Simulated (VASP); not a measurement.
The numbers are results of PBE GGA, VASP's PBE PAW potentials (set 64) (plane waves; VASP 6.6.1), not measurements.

The input files of a VASP run:

KPOINTS:
```
Regular mesh
0
Gamma
  3 3 3
0 0 0
```

File POSCAR:
```
KZnI3
1.0
  5.3146430000   0.0000000000   0.0000000000
  0.0000000000   5.3146430000   0.0000000000
  0.0000000000   0.0000000000   5.3146430000
K Zn I
1 1 3
Cart
  0.0000000000   0.0000000000   0.0000000000
  2.6573215000   2.6573215000   2.6573215000
  0.0000000000   2.6573215000   2.6573215000
  2.6573215000   2.6573215000   0.0000000000
  2.6573215000   0.0000000000   2.6573215000
```

### INCAR
```
SYSTEM = KZnI3
PREC = Accurate
ENCUT = 300
EDIFF = 1E-6
NELM = 100
ALGO = Normal
LREAL = .FALSE.
LASPH = .TRUE.
ISMEAR = -1
SIGMA = 0.1
GGA = PE
LMAXMIX = 4
LWAVE = .FALSE.
LCHARG = .FALSE.
ISIF = 2
```

POTCAR, in this order: K_sv Zn I (PBE.64 set). Program: vasp_std.

Output

File OUTCAR:
```
 ion  position               nearest neighbor table
   1  0.000  0.000  0.000-
   2  0.500  0.500  0.500-   3 2.66   4 2.66   5 2.66   4 2.66   5 2.66   3 2.66
   3  0.000  0.500  0.500-   2 2.66   2 2.66
   4  0.500  0.500  0.000-   2 2.66   2 2.66
   5  0.500  0.000  0.500-   2 2.66   2 2.66
  LATTYP: Found a simple cubic cell.
 ALAT       =     5.3146430000
 Subroutine PRICEL returns:
 Original cell was already a primitive cell.
 Subroutine GETGRP returns: Found 48 space group operations
The static configuration has the point symmetry O_h .
The dynamic configuration has the point symmetry O_h .
 Subroutine INISYM returns: Found 48 space group operations
 Subroutine IBZKPT returns following result:
 Found      4 irreducible k-points:

 Following reciprocal coordinates:
            Coordinates               Weight
  0.000000  0.000000  0.000000      1.000000
  0.333333  0.000000  0.000000      6.000000
  0.333333  0.333333  0.000000     12.000000
  0.333333  0.333333  0.333333      8.000000
   k-points           NKPTS =      4   k-points in BZ     NKDIM =      4   number of bands    NBANDS=     25
   number of dos      NEDOS =    301   number of ions     NIONS =      5
   total plane-waves  NPLWV =  27000
   dimension x,y,z NGX =    30 NGY =   30 NGZ =   30
   dimension x,y,z NGXF=    60 NGYF=   60 NGZF=   60
   ions per type =               1   1   3
   PREC   = accura    normal or accurate (medium, high low for compatibility)
   ISTART =      0    job   : 0-new  1-cont  2-samecut
   ICHARG =      2    charge: 1-file 2-atom 10-const
   ISPIN  =      1    spin polarized calculation?
   LNONCOLLINEAR =      F non collinear calculations
   LSORBIT =      F    spin-orbit coupling
   INIWAV =      1    electr: 0-lowe 1-rand  2-diag
   ENCUT  =  300.0 eV  22.05 Ry    4.70 a.u.   7.51  7.51  7.51*2*pi/ulx,y,z
   NELM   =    100;   NELMIN=  2; NELMDL= -5     # of ELM steps
   EDIFF  = 0.1E-05   stopping-criterion for ELM
   LREAL  =      F    real-space projection
   NLSPLINE    = F    spline interpolate recip. space projectors
   LMAXMIX     =    4 max onsite mixed and CHGCAR
   VOSKOWN=      0    Vosko Wilk Nusair interpolation
   EDIFFG = 0.1E-04   stopping-criterion for IOM
   NSW    =      0    number of steps for IOM
   NBLOCK =      1;   KBLOCK =      1    inner block; outer block
   IBRION =     -1    ionic relax: 0-MD 1-quasi-New 2-CG
   NFREE  =      0    steps in history (QN), initial steepest desc. (CG)
   ISIF   =      2    stress and relaxation
   ISYM   =      2    0-nonsym 1-usesym 2-fastsym
   TEIN   =    0.0    initial temperature
   TEBEG  =    0.0;   TEEND  =   0.0 temperature during run
   SMASS  =  -3.00    Nose mass-parameter (am)
   PSTRESS=    0.0 pullay stress
   NELECT =      42.0000    total number of electrons
   EFERMI =   0.00;   METHOD = LEGACY
   ISMEAR =    -1;   SIGMA  =   0.10  broadening in eV -4-tet -1-fermi 0-gaus
   IALGO  =     38    algorithm
   LDIAG  =      T    sub-space diagonalisation (order eigenvalues)
   IMIX   =      4    mixing-type and parameters
     AMIX     =   0.40;   BMIX     =  1.00
     AMIX_MAG =   1.60;   BMIX_MAG =  1.00
     AMIN     =   0.10
   GGA     = PE    functional components
   VOSKOWN =     0    Vosko Wilk Nusair interpolation
   LHFCALC =     F    Hartree Fock is set to
   LHFONE  =     F    Hartree Fock one center treatment
   AEXX    =    0.0000 exact exchange contribution
   IVDW    =     0    specifies the selected vdW correction
   LEPSILON=     F    determine dielectric tensor
   LRPA    =     F    only Hartree local field effects (RPA)
  energy-cutoff  :      300.00
  volume of cell :      150.11
      direct lattice vectors                 reciprocal lattice vectors
     5.314643000  0.000000000  0.000000000     0.188159393  0.000000000  0.000000000
...
```

OSZICAR:
```
       N       E                     dE             d eps       ncg     rms          rms(c)
DAV:   1     0.224664869037E+03    0.22466E+03   -0.13330E+04   200   0.104E+03
DAV:   2     0.615159338737E+01   -0.21851E+03   -0.21622E+03   242   0.265E+02
DAV:   3    -0.968384217490E+01   -0.15835E+02   -0.15751E+02   230   0.758E+01
DAV:   4    -0.101955596998E+02   -0.51172E+00   -0.51151E+00   352   0.121E+01
DAV:   5    -0.101986542003E+02   -0.30945E-02   -0.30939E-02   263   0.937E-01    0.916E+00
DAV:   6    -0.977603459785E+01    0.42262E+00   -0.12610E+00   248   0.257E+01    0.668E+00
DAV:   7    -0.973522222187E+01    0.40812E-01   -0.66371E-01   262   0.485E+00    0.207E+00
DAV:   8    -0.973847361719E+01   -0.32514E-02   -0.22535E-02   264   0.980E-01    0.681E-01
DAV:   9    -0.973724739291E+01    0.12262E-02   -0.60245E-03   271   0.637E-01    0.161E-01
DAV:  10    -0.973731536822E+01   -0.67975E-04   -0.86478E-04   280   0.394E-01    0.340E-02
DAV:  11    -0.973733497397E+01   -0.19606E-04   -0.17123E-04   287   0.162E-01    0.184E-02
DAV:  12    -0.973734251980E+01   -0.75458E-05   -0.37274E-05   255   0.397E-02    0.107E-02
DAV:  13    -0.973734115309E+01    0.13667E-05   -0.61017E-06   279   0.339E-02    0.237E-03
DAV:  14    -0.973734113721E+01    0.15878E-07   -0.11623E-06   198   0.725E-03
   1 F= -.97373411E+01 E0= -.97205276E+01  d E =-.336272E-01
```

OUTCAR:
```
------------------------ aborting loop because EDIFF is reached ----------------------------------------
  FORCE on cell =-STRESS in cart. coord.  units (eV):
  Direction    XX          YY          ZZ          XY          YZ          ZX
  --------------------------------------------------------------------------------------
  Total        8.3459974      8.3459974      8.3459974     -0.0000000     -0.0000000      0.0000000
  in kB       89.0771952     89.0771952     89.0771952     -0.0000000     -0.0000000      0.0000000
  external PRESSURE =      89.0771952 kB  Pullay stress =       0.0000000 kB
  volume of cell :      150.11
      direct lattice vectors                 reciprocal lattice vectors
     5.314643000  0.000000000  0.000000000     0.188159393  0.000000000  0.000000000
     0.000000000  5.314643000  0.000000000     0.000000000  0.188159393  0.000000000
     0.000000000  0.000000000  5.314643000     0.000000000  0.000000000  0.188159393
 POSITION                                       TOTAL-FORCE (eV/Angst)
 -----------------------------------------------------------------------------------
      0.00000      0.00000      0.00000         0.000000      0.000000      0.000000
      2.65732      2.65732      2.65732         0.000000      0.000000      0.000000
      0.00000      2.65732      2.65732         0.000000      0.000000      0.000000
      2.65732      2.65732      0.00000         0.000000      0.000000      0.000000
      2.65732      0.00000      2.65732         0.000000      0.000000      0.000000
 -----------------------------------------------------------------------------------
    total drift:                                0.000000      0.000000      0.000000
  FREE ENERGIE OF THE ION-ELECTRON SYSTEM (eV)
  ---------------------------------------------------
  free  energy   TOTEN  =        -9.7373411372 eV

  energy  without entropy=       -9.7037139828  energy(sigma->0) =       -9.72052756
```
(Selected blocks of OUTCAR.)

File OUTCAR:
```
 val. band max:        3.3938901508   @ k =   0.3333   0.3333   0.3333

 cond. band min:       5.1441889096   @ k =   0.3333   0.0000   0.0000


 Fermi energy:         3.7274507543

 k-point     1 :       0.0000    0.0000    0.0000
  band No.  band energies     occupation
      1     -26.1190      2.00000
      2      -9.7296      2.00000
      3      -9.6108      2.00000
      4      -9.6108      2.00000
      5      -9.6108      2.00000
      6      -8.1406      2.00000
      7      -8.1406      2.00000
      8      -3.2413      2.00000
      9      -3.2413      2.00000
     10      -3.2413      2.00000
     11      -3.0201      2.00000
     12      -3.0201      2.00000
     13      -0.8845      2.00000
     14      -0.8845      2.00000
     15      -0.8845      2.00000
     16       2.3568      2.00000
     17       2.3568      2.00000
     18       2.3568      2.00000
     19       2.7571      1.99988
     20       2.9637      1.99904
     21       2.9637      1.99904
     22       2.9637      1.99904
     23       7.3714      0.00000
     24       8.0856      0.00000
     25       8.0856      0.00000

 k-point     2 :       0.3333    0.0000    0.0000
  band No.  band energies     occupation
      1     -26.1188      2.00000
      2      -9.7926      2.00000
      3      -9.6083      2.00000
      4      -9.6083      2.00000
      5      -9.2713      2.00000
      6      -8.4324      2.00000
      7      -8.1265      2.00000
      8      -3.5144      2.00000
      9      -3.2694      2.00000
     10      -3.2694      2.00000
     11      -3.2410      2.00000
     12      -3.0182      2.00000
     13      -0.6431      2.00000
     14      -0.6431      2.00000
     15      -0.3707      2.00000
     16       1.4506      2.00000
     17       1.9547      2.00000
     18       1.9547      2.00000
     19       1.9807      2.00000
     20       2.7172      1.99992
     21       2.7172      1.99992
     22       5.1442      0.00000
     23       8.4887      0.00000
...
```

The band edges printed above don't bound a gap: band 22 lies below the Fermi energy at Γ and above it at the second k-point, so the cell is metallic in this run.

At this cut-off the stress carries a Pulay error, which pulls relaxed volumes low. Unless said otherwise, spin-orbit coupling is left out, though it shifts the bands of the heavy elements here.

The structure was generated: KZnI3 was put into an ordered model structure, which need not be its known phase. The cell was not relaxed at this level: its lattice is the generated one scaled by 0.98, which makes the volume 5.9 % smaller, and it stays fixed in this run. The k-mesh is coarse (spacing up to 0.39 per Å, 2π included), so the numbers may not be converged in it.
